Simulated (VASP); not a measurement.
Level of theory: PBEsol GGA, VASP's PBE PAW potentials (set 64) (plane waves; VASP).

Input for VASP

### INCAR
```
ALGO  =  Normal
DIPOL  =  0.123 0.137 0.151
EDIFF  =  1E-7
ENCUT  =  520
GGA  =  PS
ISIF  =  2
ISMEAR  =  0
LASPH  =  .TRUE.
LCALCPOL  =  .TRUE.
LCHARG  =  .FALSE.
LMAXMIX  =  6
LREAL  =  .FALSE.
LWAVE  =  .FALSE.
NELM  =  100
PREC  =  Accurate
SIGMA  =  0.01
SYSTEM  =  LaTaO4
```

File KPOINTS:
```
Automatic mesh
0
Gamma
7 7 5
0 0 0
```

File POSCAR:
```
LaTaO4
7.5967810
  0.2595359858  -0.9657333799   0.0000000000
  0.2595359858   0.9657333799   0.0000000000
  0.0000000000   0.0000000000   0.7377228391
La Ta O
2 2 8
direct
  0.8272305392   0.1727694608   0.1724670844
  0.1727694608   0.8272305392   0.6724670844
  0.5854916751   0.4145083249   0.1974070053
  0.4145083249   0.5854916751   0.6974070053
  0.9124873396   0.0875126604   0.7143726259
  0.0875126604   0.9124873396   0.2143726259
  0.4688314226   0.5311685774   0.1189524592
  0.5311685774   0.4688314226   0.6189524592
  0.6910137173   0.3089862827   0.4203991547
  0.3089862827   0.6910137173   0.9203991547
  0.6734115802   0.3265884198   0.9430116704
  0.3265884198   0.6734115802   0.4430116704
```

POTCAR, in this order: La Ta_pv O (PBE.64 set). Program: vasp_std.

Output of the run:

**OSZICAR**
```
       N       E                     dE             d eps       ncg     rms          rms(c)
DAV:   1     0.127641825164E+04    0.12764E+04   -0.41125E+04  5951   0.247E+03
DAV:   2     0.244503204407E+03   -0.10319E+04   -0.96590E+03  5828   0.576E+02
DAV:   3    -0.553388995299E+02   -0.29984E+03   -0.28274E+03  7584   0.253E+02
DAV:   4    -0.128820281441E+03   -0.73481E+02   -0.70352E+02  8927   0.111E+02
DAV:   5    -0.133717471922E+03   -0.48972E+01   -0.48876E+01  9318   0.312E+01    0.578E+01
DAV:   6    -0.115255219595E+03    0.18462E+02   -0.12482E+02  7504   0.514E+01    0.236E+01
DAV:   7    -0.115472608809E+03   -0.21739E+00   -0.13130E+01  9008   0.270E+01    0.120E+01
DAV:   8    -0.115452382735E+03    0.20226E-01   -0.11463E+00  9304   0.632E+00    0.154E+00
DAV:   9    -0.115433154381E+03    0.19228E-01   -0.26306E-01  9408   0.284E+00    0.567E-01
DAV:  10    -0.115433664949E+03   -0.51057E-03   -0.36232E-02  9440   0.107E+00    0.211E-01
DAV:  11    -0.115434028792E+03   -0.36384E-03   -0.73958E-03  9144   0.536E-01    0.123E-01
DAV:  12    -0.115434338850E+03   -0.31006E-03   -0.17184E-03  8856   0.225E-01    0.588E-02
DAV:  13    -0.115434319565E+03    0.19285E-04   -0.69657E-04  8512   0.152E-01    0.346E-02
DAV:  14    -0.115434339090E+03   -0.19525E-04   -0.14430E-04  8344   0.715E-02    0.118E-02
DAV:  15    -0.115434344487E+03   -0.53967E-05   -0.41500E-05  9488   0.382E-02    0.777E-03
DAV:  16    -0.115434345166E+03   -0.67909E-06   -0.59325E-06  8432   0.160E-02    0.449E-03
DAV:  17    -0.115434345173E+03   -0.65393E-08   -0.32583E-06  7632   0.897E-03    0.150E-03
DAV:  18    -0.115434345250E+03   -0.77077E-07   -0.93214E-07  7000   0.622E-03
   1 F= -.11543435E+03 E0= -.11543435E+03  d E =-.268255E-34
```

### OUTCAR
```
------------------------ aborting loop because EDIFF is reached ----------------------------------------
  FORCE on cell =-STRESS in cart. coord.  units (eV):
  Direction    XX          YY          ZZ          XY          YZ          ZX
  --------------------------------------------------------------------------------------
  Total        1.2130770     12.5685394     -0.6150144      0.0000000      0.0000000      0.0000000
  in kB       11.9875959    124.2019812     -6.0775565      0.0000000      0.0000000      0.0000000
  external PRESSURE =      43.3706735 kB  Pullay stress =       0.0000000 kB
  volume of cell :      162.13
      direct lattice vectors                 reciprocal lattice vectors
     1.971638045 -7.336464992  0.000000000     0.253596243 -0.068152714  0.000000000
     1.971638045  7.336464992  0.000000000     0.253596243  0.068152714  0.000000000
     0.000000000  0.000000000  5.604318848     0.000000000  0.000000000  0.178433816
 POSITION                                       TOTAL-FORCE (eV/Angst)
 -----------------------------------------------------------------------------------
      1.97164     -4.80143      0.96656         0.000000      0.097769     -0.206058
      1.97164      4.80143      3.76872         0.000000     -0.097769     -0.206058
      1.97164     -1.25441      1.10633         0.000000     -4.393709      0.918592
      1.97164      1.25441      3.90849         0.000000      4.393709      0.918592
      1.97164     -6.05240      4.00357         0.000000      0.147524      0.496714
      1.97164      6.05240      1.20141         0.000000     -0.147524      0.496714
      1.97164      0.45733      0.66665         0.000000      4.413908     -1.986120
      1.97164     -0.45733      3.46881         0.000000     -4.413908     -1.986120
      1.97164     -2.80273      2.35605         0.000000     -0.662004      0.672956
      1.97164      2.80273      5.15821         0.000000      0.662004      0.672956
      1.97164     -2.54446      5.28494         0.000000      0.559323      0.103916
      1.97164      2.54446      2.48278         0.000000     -0.559323      0.103916
 -----------------------------------------------------------------------------------
    total drift:                               -0.000000     -0.000000      0.001174
  FREE ENERGIE OF THE ION-ELECTRON SYSTEM (eV)
  ---------------------------------------------------
  free  energy   TOTEN  =      -115.4343452496 eV

  energy  without entropy=     -115.4343452496  energy(sigma->0) =     -115.43434525

            Ionic dipole moment: p[ion]=(    19.87411    -9.44937   -47.04231 ) |e| Angst

 Total electronic dipole moment: p[elc]=(     0.00000    -0.00000     3.42615 ) |e| Angst
```
(Selected blocks of OUTCAR.)

**OUTCAR**
```
 val. band max:        4.0655747692   @ k =   0.2857   0.1429   0.0000

 cond. band min:       7.1989636030   @ k =  -0.4286   0.4286   0.0000


 Fermi energy:         4.1494265505

 k-point     1 :       0.0000    0.0000    0.0000
  band No.  band energies     occupation
      1     -29.6610      2.00000
      2     -29.6324      2.00000
      3     -29.5185      2.00000
      4     -29.4882      2.00000
      5     -29.4228      2.00000
      6     -29.4185      2.00000
      7     -25.7941      2.00000
      8     -25.7021      2.00000
      9     -13.2254      2.00000
     10     -13.1842      2.00000
     11     -12.9480      2.00000
     12     -12.7133      2.00000
     13     -12.3147      2.00000
     14     -12.1632      2.00000
     15     -11.9714      2.00000
     16     -11.8582      2.00000
     17      -9.4720      2.00000
     18      -9.2666      2.00000
     19      -9.1293      2.00000
     20      -9.1203      2.00000
     21      -8.9247      2.00000
     22      -8.1378      2.00000
     23      -0.3075      2.00000
     24      -0.3066      2.00000
     25       0.1411      2.00000
     26       0.8306      2.00000
     27       0.8412      2.00000
     28       1.1535      2.00000
     29       1.2844      2.00000
     30       1.4369      2.00000
     31       1.5398      2.00000
     32       1.5533      2.00000
     33       1.8272      2.00000
     34       2.0253      2.00000
     35       2.0591      2.00000
     36       2.2731      2.00000
     37       2.4479      2.00000
     38       2.4871      2.00000
     39       2.6814      2.00000
     40       2.9045      2.00000
     41       3.1070      2.00000
     42       3.2663      2.00000
     43       3.4031      2.00000
     44       3.5499      2.00000
     45       3.6814      2.00000
     46       3.6833      2.00000
     47       7.3662      0.00000
     48       7.4186      0.00000
     49       8.1915      0.00000
     50       8.4638      0.00000
     51       8.7377      0.00000
...
```

Unless said otherwise, spin-orbit coupling is left out, though it shifts the bands of the heavy elements here.

The structure comes from a computed database's LaTaO4 entry (Cmc2_1); how it stands against other phases isn't given here. It was relaxed first.
